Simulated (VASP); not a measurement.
# BaIrPt3 (Pm-3m) in VASP: a series of runs, part 2 of 2

VASP 6.6.1. Earlier steps stand in the parts before.

## (3) Single point, r2SCAN

The input, POSCAR:

```
BaIrPt3
1.0
    4.4603196800      0.0000000000      0.0000000000
    0.0000000000      4.4603196800      0.0000000000
    0.0000000000      0.0000000000      4.4603196800
Ir Ba Pt
1 1 3
Direct
    0.0000000000      0.0000000000      0.0000000000
    0.5000000000      0.5000000000      0.5000000000
    0.5000000000      0.0000000000      0.0000000000
    0.0000000000      0.5000000000      0.0000000000
    0.0000000000      0.0000000000      0.5000000000
```

The input, INCAR.step1:

```
PREC = Accurate ; ENCUT = 520
ISMEAR = -1 ; SIGMA = 0.1
LREAL = False ; LASPH = True
NELM = 100 ; NBANDS = 32
GGA = PE ; ALGO = Normal
EDIFF = 1E-4 ; LWAVE = True
LCHARG = False
```

The input, INCAR.step2:

```
PREC = Accurate ; ENCUT = 520
EDIFF = 1E-7 ; ISMEAR = -1
SIGMA = 0.1 ; LREAL = False
LASPH = True ; NELM = 100
ALGO = Normal ; ISIF = 2
LWAVE = False ; LCHARG = False
METAGGA = R2SCAN ; LMIXTAU = True
NBANDS = 32 ; ISTART = 1
```

The input, KPOINTS:

```
Automatic mesh
0
Gamma
  4 4 4
```

Potentials or basis: VASP PAW PBE potentials, release 64 (Ir, Ba_sv, Pt).

Started as:

```sh
cat potpaw_PBE.64/Ir/POTCAR potpaw_PBE.64/Ba_sv/POTCAR potpaw_PBE.64/Pt/POTCAR > POTCAR
cp INCAR.step1 INCAR
mpirun -np 1 vasp_std > vasp.out
cp INCAR.step2 INCAR
mpirun -np 1 vasp_std > vasp.out
```

Wall time 58 s (1 thread of Intel Xeon 6975P-C (Granite Rapids), shared host); peak memory 0.22 GiB.

It converged, with:

```
Free energy            : -227.0659 eV
Pressure               : 72.6 GPa
Band gap on the k mesh : none (metal or under the smearing width)
```

Levels at points of the mesh, in eV from the Fermi level:
| k point | band 20 | band 21 | band 22 | band 23 | band 24 | band 25 | band 26 | band 27 | band 28 | band 29 |
| --- | --- | --- | --- | --- | --- | --- | --- | --- | --- | --- |
| (0.00, 0.00, 0.00) | -1.46 | -0.01 | -0.01 | 1.00 | 1.00 | 1.00 | 1.49 | 1.49 | 1.49 | 5.88 |
| (0.50, 0.00, 0.00) | -2.66 | -1.99 | -1.73 | -0.13 | 0.05 | 0.05 | 1.02 | 1.49 | 1.49 | 3.06 |
| (0.50, 0.50, 0.00) | -3.02 | -2.64 | -2.55 | -2.17 | -0.50 | -0.50 | 0.01 | 0.01 | 0.65 | 3.34 |
| (0.50, 0.50, 0.50) | -4.10 | -2.76 | -2.76 | -1.88 | -1.88 | -1.88 | -0.25 | -0.25 | -0.25 | 3.84 |

Caveat: the pressure on the cell as given is tens of GPa; the PAW data sets were made with another functional, which shifts forces and pressure a little.

## (4) Single point, r2SCAN

POSCAR is that of step 3.

The input, INCAR.step1:

```
SYSTEM = BaIrPt3
PREC = Accurate ; ENCUT = 520
ISMEAR = -1 ; SIGMA = 0.1
LREAL = .FALSE. ; LASPH = .TRUE.
NELM = 100 ; NBANDS = 32
GGA = PE ; ALGO = Normal
EDIFF = 1E-4 ; LWAVE = .TRUE.
LCHARG = .FALSE.
```

The input, INCAR.step2:

```
SYSTEM = BaIrPt3
PREC = Accurate ; ENCUT = 520
EDIFF = 1E-7 ; ISMEAR = -1
SIGMA = 0.1 ; LREAL = .FALSE.
LASPH = .TRUE. ; NELM = 100
ALGO = Normal ; ISIF = 2
LWAVE = .FALSE. ; LCHARG = .TRUE.
METAGGA = R2SCAN ; LMIXTAU = .TRUE.
LELF = .TRUE. ; LVHAR = .TRUE.
NBANDS = 32 ; ISTART = 1
```

The input, KPOINTS:

```
Automatic mesh
0
Gamma
  4 4 4
  0.5 0.5 0.5
```

Potentials or basis: VASP PAW PBE potentials, release 64 (Ir, Ba_sv, Pt).

Started as:

```sh
cat potpaw_PBE.64/Ir/POTCAR potpaw_PBE.64/Ba_sv/POTCAR potpaw_PBE.64/Pt/POTCAR > POTCAR
cp INCAR.step1 INCAR
mpirun -np 1 vasp_std > vasp.out
cp INCAR.step2 INCAR
mpirun -np 1 vasp_std > vasp.out
```

OUTCAR:

```text
SYSTEM = BaIrPt3
   PREC = Accurate
   ENCUT = 520
   EDIFF = 1E-7
   ISMEAR = -1
   LREAL = .FALSE.
   LASPH = .TRUE.
   NELM = 100
   ISIF = 2
   METAGGA = R2SCAN
   ISTART = 1

 ion  position               nearest neighbor table
   1  0.000  0.000  0.000-   3 2.23   4 2.23   5 2.23   5 2.23   4 2.23   3 2.23   2 3.86   2 3.86
                             2 3.86   2 3.86   2 3.86   2 3.86   2 3.86   2 3.86
   2  0.500  0.500  0.500-   3 3.15   4 3.15   5 3.15   3 3.15   4 3.15   3 3.15   5 3.15   3 3.15
                             4 3.15   5 3.15   4 3.15   5 3.15   1 3.86   1 3.86   1 3.86   1 3.86
   3  0.500  0.000  0.000-   1 2.23   1 2.23   4 3.15   5 3.15   2 3.15   5 3.15   2 3.15   4 3.15
[... 328 lines left out ...]
  Total       41.1247037     41.1247037     41.1247037      0.0000000      0.0000000     -0.0000000
  in kB      742.5323935    742.5323935    742.5323935      0.0000000      0.0000000     -0.0000000
  external PRESSURE =     742.5323935 kB  Pullay stress =       0.0000000 kB

 VOLUME and BASIS-vectors are now :
 -----------------------------------------------------------------------------
  energy-cutoff  :      520.00
  volume of cell :       88.74
      direct lattice vectors                 reciprocal lattice vectors
     4.460319680  0.000000000  0.000000000     0.224199177  0.000000000  0.000000000
     0.000000000  4.460319680  0.000000000     0.000000000  0.224199177  0.000000000
     0.000000000  0.000000000  4.460319680     0.000000000  0.000000000  0.224199177

 POSITION                                       TOTAL-FORCE (eV/Angst)
 -----------------------------------------------------------------------------------
      0.00000      0.00000      0.00000         0.000000      0.000000      0.000000
      2.23016      2.23016      2.23016         0.000000      0.000000      0.000000
      2.23016      0.00000      0.00000         0.000000      0.000000      0.000000
      0.00000      2.23016      0.00000         0.000000      0.000000      0.000000
      0.00000      0.00000      2.23016         0.000000      0.000000      0.000000
 -----------------------------------------------------------------------------------
    total drift:                                0.000000      0.000000     -0.000000

  FREE ENERGIE OF THE ION-ELECTRON SYSTEM (eV)
  ---------------------------------------------------
  free  energy   TOTEN  =      -226.7107387589 eV

  energy  without entropy=     -226.5731265097  energy(sigma->0) =     -226.64193263
```

OSZICAR.step1:

```text
N       E                     dE             d eps       ncg     rms          rms(c)
DAV:   1     0.386466003871E+03    0.38647E+03   -0.23207E+04   256   0.145E+03
DAV:   2    -0.199465802074E+00   -0.38667E+03   -0.36023E+03   280   0.342E+02
DAV:   3    -0.237019961459E+02   -0.23503E+02   -0.22361E+02   344   0.838E+01
DAV:   4    -0.244389098310E+02   -0.73691E+00   -0.73605E+00   360   0.147E+01
DAV:   5    -0.244524645479E+02   -0.13555E-01   -0.13553E-01   336   0.171E+00    0.402E+01
DAV:   6    -0.223908062008E+02    0.20617E+01   -0.86099E+00   368   0.240E+01    0.235E+01
DAV:   7    -0.222330275076E+02    0.15778E+00   -0.36633E+00   360   0.207E+01    0.123E+01
DAV:   8    -0.218663342013E+02    0.36669E+00   -0.96167E-01   352   0.108E+01    0.263E+00
DAV:   9    -0.218582524361E+02    0.80818E-02   -0.39836E-02   328   0.181E+00    0.382E-01
DAV:  10    -0.218583312589E+02   -0.78823E-04   -0.36222E-03   392   0.480E-01    0.151E-01
DAV:  11    -0.218582706018E+02    0.60657E-04   -0.62895E-04   328   0.269E-01
   1 F= -.21858271E+02 E0= -.21780821E+02  d E =-.154899E+00
```

It took 38 s on 1 thread of Intel Xeon 6975P-C (Granite Rapids), shared host; peak memory 0.22 GiB.

What came out:

```
Free energy            : -226.7107 eV
Pressure               : 74.3 GPa
Band gap on the k mesh : none (metal or under the smearing width)
```

Caveat: the pressure on the cell as given is tens of GPa; the PAW data sets were made with another functional, which shifts forces and pressure a little.
